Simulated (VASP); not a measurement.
Method: vdW-DF2, VASP's PBE PAW potentials (set 64) (plane waves; VASP).

VASP ran on this input.

INCAR:
```
# general
SYSTEM   = Mg2Si
PREC     = Accurate
ENCUT    = 520
LREAL    = F
LASPH    = T

# electronic loop
EDIFF    = 1E-7
NELM     = 100
ALGO     = Normal

# smearing
ISMEAR   = -5

# functional
GGA      = ML
LUSE_VDW = T
AGGAC    = 0.0
ZAB_VDW  = -1.8867

# ions
ISIF     = 2

# output
LWAVE    = F
LCHARG   = T
LORBIT   = 11
NEDOS    = 601

# other
LEFG     = T
```

POSCAR:
```
Mg2Si
4.5244290
  0.0000000000   0.7071068029   0.7071068029
  0.7071068029   0.0000000000   0.7071068029
  0.7071068029   0.7071068029   0.0000000000
Mg Si
2 1
Cartesian
  0.3535534014   0.3535534014   0.3535534014
  1.0606602043   1.0606602043   1.0606602043
  0.0000000000   0.0000000000   0.0000000000
```

### KPOINTS
```
K-points
0
gamma
7 7 7
```

POTCAR, in this order: Mg Si (PBE.64 set). Program: vasp_std.

What VASP printed:

File OSZICAR:
```
       N       E                     dE             d eps       ncg     rms          rms(c)
DAV:   1     0.108452922630E+02    0.10845E+02   -0.26258E+03   320   0.711E+02
DAV:   2    -0.391339799443E+01   -0.14759E+02   -0.14621E+02   472   0.656E+01
DAV:   3    -0.433299149307E+01   -0.41959E+00   -0.41959E+00   384   0.121E+01
DAV:   4    -0.433587257854E+01   -0.28811E-02   -0.28811E-02   536   0.113E+00
DAV:   5    -0.433587640075E+01   -0.38222E-05   -0.38222E-05   416   0.374E-02    0.328E+00
DAV:   6    -0.369426480318E+01    0.64161E+00   -0.20059E+00   336   0.616E+00    0.154E+00
DAV:   7    -0.366872801538E+01    0.25537E-01   -0.50624E-01   416   0.362E+00    0.893E-01
DAV:   8    -0.369085931997E+01   -0.22131E-01   -0.49646E-02   384   0.209E+00    0.158E-01
DAV:   9    -0.369102069174E+01   -0.16137E-03   -0.25402E-04   528   0.158E-01    0.117E-01
DAV:  10    -0.369121949741E+01   -0.19881E-03   -0.54911E-04   352   0.272E-01    0.138E-02
DAV:  11    -0.369121862966E+01    0.86775E-06   -0.60339E-06   504   0.147E-02    0.527E-03
DAV:  12    -0.369121976895E+01   -0.11393E-05   -0.40410E-06   392   0.218E-02    0.657E-04
DAV:  13    -0.369121976529E+01    0.36625E-08   -0.12297E-07   368   0.341E-03
   1 F= -.36912198E+01 E0= -.36912198E+01  d E =0.000000E+00
```

OUTCAR:
```
------------------------ aborting loop because EDIFF is reached ----------------------------------------
  FORCE on cell =-STRESS in cart. coord.  units (eV):
  Direction    XX          YY          ZZ          XY          YZ          ZX
  --------------------------------------------------------------------------------------
  Total       -0.0046102     -0.0046102     -0.0046102     -0.0000000      0.0000000      0.0000000
  in kB       -0.1127858     -0.1127858     -0.1127858     -0.0000000      0.0000000      0.0000000
  external PRESSURE =      -0.1127858 kB  Pullay stress =       0.0000000 kB
  volume of cell :       65.49
      direct lattice vectors                 reciprocal lattice vectors
     0.000000000  3.199254525  3.199254525    -0.156286409  0.156286409  0.156286409
     3.199254525  0.000000000  3.199254525     0.156286409 -0.156286409  0.156286409
     3.199254525  3.199254525  0.000000000     0.156286409  0.156286409 -0.156286409
  FREE ENERGIE OF THE ION-ELECTRON SYSTEM (eV)
  ---------------------------------------------------
  free  energy   TOTEN  =        -3.6912197653 eV

  energy  without entropy=       -3.6912197653  energy(sigma->0) =       -3.69121977

 total charge

# of ion       s       p       d       tot
------------------------------------------
    1        0.190   0.139   0.024   0.353
    2        0.190   0.139   0.024   0.353
    3        0.750   0.959   0.000   1.708
--------------------------------------------------
tot          1.131   1.237   0.048   2.415

 Electric field gradients after diagonalization (V/A^2)
 (convention: |V_zz| > |V_xx| > |V_yy|)
----------------------------------------------------------------------
 ion       V_xx      V_yy      V_zz     asymmetry (V_yy - V_xx)/ V_zz
----------------------------------------------------------------------
   1      -0.000    -0.000     0.000       0.000
   2      -0.000    -0.000     0.000       0.000
   3      -0.000    -0.000     0.000       0.000
```
(Selected blocks of OUTCAR.)

**OUTCAR**
```
 val. band max:        3.4885844297   @ k =   0.0000   0.0000   0.0000

 cond. band min:       3.9031695824   @ k =   0.4286   0.4286   0.0000


 Fermi energy:         3.5032911912

 k-point     1 :       0.0000    0.0000    0.0000
  band No.  band energies     occupation
      1      -5.5027      2.00000
      2       3.4886      2.00000
      3       3.4886      2.00000
      4       3.4886      2.00000
      5       5.3220      0.00000
      6       6.1283      0.00000
      7       6.1283      0.00000
      8       6.1283      0.00000

 k-point     2 :       0.1429    0.0000    0.0000
  band No.  band energies     occupation
      1      -5.3280      2.00000
      2       2.1519      2.00000
      3       3.3043      2.00000
      4       3.3043      2.00000
      5       5.4549      0.00000
      6       6.4483      0.00000
      7       6.4483      0.00000
      8       6.9424      0.00000

 k-point     3 :       0.2857    0.0000    0.0000
  band No.  band energies     occupation
      1      -4.8455      2.00000
      2       0.3770      2.00000
      3       3.0048      2.00000
      4       3.0048      2.00000
      5       4.9527      0.00000
      6       6.5572      0.00000
      7       6.5572      0.00000
      8       8.7214      0.00000

 k-point     4 :       0.4286    0.0000    0.0000
  band No.  band energies     occupation
      1      -4.2785      2.00000
      2      -0.8848      2.00000
      3       2.8270      2.00000
      4       2.8270      2.00000
      5       4.6578      0.00000
      6       6.2717      0.00000
      7       6.2717      0.00000
      8       8.8565      0.00000

 k-point     5 :       0.1429    0.1429    0.0000
  band No.  band energies     occupation
      1      -5.2693      2.00000
      2       2.3076      2.00000
      3       2.9159      2.00000
      4       2.9159      2.00000
      5       5.4152      0.00000
      6       6.3945      0.00000
      7       7.0256      0.00000
...
```

The compound is Mg2Si in the antifluorite structure. It was relaxed first.
